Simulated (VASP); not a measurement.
Here is the system:

```yaml
crystal:
  lattice:
    - [3.40520, 0.00000, 0.00000]
    - [0.00000, 3.40520, 0.00000]
    - [0.00000, 0.00000, 4.86714]
  atoms:
    - { symbol: Na, position: [0.50000, 0.50000, 0.50000] }
    - { symbol: Bi, position: [0.00000, 0.00000, 0.00000] }
```

Level of theory: PBE GGA, VASP's PBE PAW potentials (set 64) (plane waves; VASP 6.6.1). Run with 400 eV cut-off, 10×10×7 Γ-centred mesh, first-order Methfessel-Paxton smearing of 0.10 eV, potentials Na_pv Bi_d.

Task: Estimate the energy per atom (σ→0).

Result: 
- energy per atom (σ→0): -2.905 eV/atom

The absolute energy has meaning only against runs of the same code, potentials and settings.

The structure comes from a computed database's NaBi entry (P4/mmm); how it stands against other phases isn't given here. The cell was not relaxed at this level.
